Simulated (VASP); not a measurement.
Method: PBE GGA, VASP's PBE PAW potentials (set 64) (plane waves; VASP).

VASP ran on this input.

INCAR:
```
# general
SYSTEM =NiSb
PREC   =Accurate
ENCUT  =480   # plane-wave cut-off (eV)
LREAL  =F   # projection in real space or not
LASPH  =T   # aspherical one-centre terms

# electronic loop
EDIFF  =1E-7   # SCF stop (eV)
NELM   =100   # most electronic steps
ALGO   =Normal
LMAXMIX=4

# smearing
ISMEAR =1   # Methfessel-Paxton
SIGMA  =0.1

# functional
GGA    =PE

# ions
ISIF   =2   # forces and stress, cell fixed

# output
LWAVE  =F
LCHARG =F
```

File KPOINTS:
```
Automatic mesh
0
Gamma
8 8 6
0 0 0
```

File POSCAR:
```
NiSb
1
    1.9856443853    -3.4392371295     0.0000000000
    1.9856443853     3.4392371295    -0.0000000000
    0.0000000000     0.0000000000     5.1612895758
Ni Sb
2 2
Direct
  0.0000000000   0.0000000000   0.5000000000
 -0.0072690539   0.0072690539   0.0000000000
  0.3333330000   0.6666670000   0.2500000000
  0.6666670000   0.3333330000   0.7500000000
```

POTCAR, in this order: Ni Sb (PBE.64 set). Program: vasp_std.

Output of the run:

OSZICAR:
```
       N       E                     dE             d eps       ncg     rms          rms(c)
DAV:   1     0.164645432301E+03    0.16465E+03   -0.11989E+04  4332   0.152E+03
DAV:   2    -0.125744516384E+02   -0.17722E+03   -0.17246E+03  4359   0.313E+02
DAV:   3    -0.214488324845E+02   -0.88744E+01   -0.85614E+01  4922   0.858E+01
DAV:   4    -0.217042339827E+02   -0.25540E+00   -0.25376E+00  4858   0.138E+01
DAV:   5    -0.217127405382E+02   -0.85066E-02   -0.84991E-02  5188   0.266E+00    0.132E+01
DAV:   6    -0.246646814468E+02   -0.29519E+01   -0.37022E+01  4738   0.110E+02    0.180E+01
DAV:   7    -0.203096728525E+02    0.43550E+01   -0.13628E+01  4707   0.769E+01    0.384E+00
DAV:   8    -0.203651043039E+02   -0.55431E-01   -0.17178E+00  6121   0.125E+01    0.271E+00
DAV:   9    -0.203036983389E+02    0.61406E-01   -0.25746E-01  4935   0.878E+00    0.641E-01
DAV:  10    -0.203043252106E+02   -0.62687E-03   -0.78975E-03  4752   0.951E-01    0.515E-01
DAV:  11    -0.203049999179E+02   -0.67471E-03   -0.48681E-03  5982   0.213E+00    0.493E-01
DAV:  12    -0.203038769975E+02    0.11229E-02   -0.35901E-03  6355   0.182E+00    0.136E-01
DAV:  13    -0.203037154049E+02    0.16159E-03   -0.92022E-04  6031   0.453E-01    0.478E-02
DAV:  14    -0.203037184035E+02   -0.29986E-05   -0.64142E-05  5357   0.887E-02    0.427E-02
DAV:  15    -0.203037179826E+02    0.42082E-06   -0.10503E-05  4601   0.402E-02    0.643E-03
DAV:  16    -0.203037173428E+02    0.63984E-06   -0.63327E-07  4818   0.101E-02    0.305E-03
DAV:  17    -0.203037170066E+02    0.33617E-06   -0.16241E-07  2784   0.702E-03    0.108E-03
DAV:  18    -0.203037170047E+02    0.19518E-08   -0.68429E-08  2409   0.226E-03
   1 F= -.20303717E+02 E0= -.20304193E+02  d E =0.142662E-02
```

### OUTCAR
```
------------------------ aborting loop because EDIFF is reached ----------------------------------------
  FORCE on cell =-STRESS in cart. coord.  units (eV):
  Direction    XX          YY          ZZ          XY          YZ          ZX
  --------------------------------------------------------------------------------------
  Total        0.0676398      0.0908203      0.1128546      0.0000000     -0.0236474      0.0000000
  in kB        1.5373093      2.0641524      2.5649456      0.0000000     -0.5374554      0.0000000
  external PRESSURE =       2.0554691 kB  Pullay stress =       0.0000000 kB
  volume of cell :       70.49
      direct lattice vectors                 reciprocal lattice vectors
     1.985644385 -3.439237129  0.000000000     0.251807425 -0.145381078  0.000000000
     1.985644385  3.439237129  0.000000000     0.251807425  0.145381078  0.000000000
     0.000000000  0.000000000  5.161289576     0.000000000  0.000000000  0.193750028
 POSITION                                       TOTAL-FORCE (eV/Angst)
 -----------------------------------------------------------------------------------
      0.00000      0.00000      2.58064         0.000000     -0.065039      0.000029
      1.98564     -3.38924      0.00000         0.000000     -0.231474      0.000850
      1.98564      1.14641      1.29032         0.000000      0.137546      0.010790
      1.98564     -1.14641      3.87097         0.000000      0.158968     -0.011668
 -----------------------------------------------------------------------------------
    total drift:                               -0.000000      0.000018     -0.000005
  FREE ENERGIE OF THE ION-ELECTRON SYSTEM (eV)
  ---------------------------------------------------
  free  energy   TOTEN  =       -20.3037170047 eV

  energy  without entropy=      -20.3051436223  energy(sigma->0) =      -20.30419254
```
(Selected blocks of OUTCAR.)

File OUTCAR:
```
 val. band max:        9.6304824024   @ k =   0.1250   0.0000   0.0000

 cond. band min:       9.6772046453   @ k =   0.3750   0.1250   0.0000


 Fermi energy:         9.6590299937

 k-point     1 :       0.0000    0.0000    0.0000
  band No.  band energies     occupation
      1      -3.1267      2.00000
      2       1.2624      2.00000
      3       3.5667      2.00000
      4       5.8398      2.00000
      5       5.8406      2.00000
      6       6.6042      2.00000
      7       7.1739      2.00000
      8       7.1760      2.00000
      9       7.6142      2.00000
     10       7.6157      2.00000
     11       8.3654      2.00000
     12       8.3676      2.00000
     13       9.6158      1.66131
     14      10.1921     -0.00000
     15      10.2010     -0.00000
     16      12.0126      0.00000
     17      12.0237      0.00000
     18      12.7213      0.00000
     19      13.5361      0.00000

 k-point     2 :       0.1250    0.0000    0.0000
  band No.  band energies     occupation
      1      -2.9367      2.00000
      2       1.2477      2.00000
      3       3.7812      2.00000
      4       5.7871      2.00000
      5       5.8807      2.00000
      6       6.5191      2.00000
      7       7.0251      2.00000
      8       7.1024      2.00000
      9       7.5039      2.00000
     10       7.6492      2.00000
     11       8.3562      2.00000
     12       8.3661      2.00000
     13       9.0097      2.00000
     14       9.5308      2.06997
     15       9.6305      1.46204
     16      11.2819     -0.00000
     17      12.5474      0.00000
     18      13.2127      0.00000
     19      14.0822      0.00000

 k-point     3 :      -0.1250    0.1250    0.0000
  band No.  band energies     occupation
      1      -2.9367      2.00000
      2       1.2477      2.00000
      3       3.7812      2.00000
      4       5.7887      2.00000
      5       5.8796      2.00000
      6       6.5184      2.00000
      7       7.0304      2.00000
...
```

Unless said otherwise, spin-orbit coupling is left out, though it shifts the bands of the heavy elements here.

The compound is NiSb in the NiAs type structure. This cell was strained or had an atom moved on purpose. The run is not spin-polarised, so no magnetic state was tried.
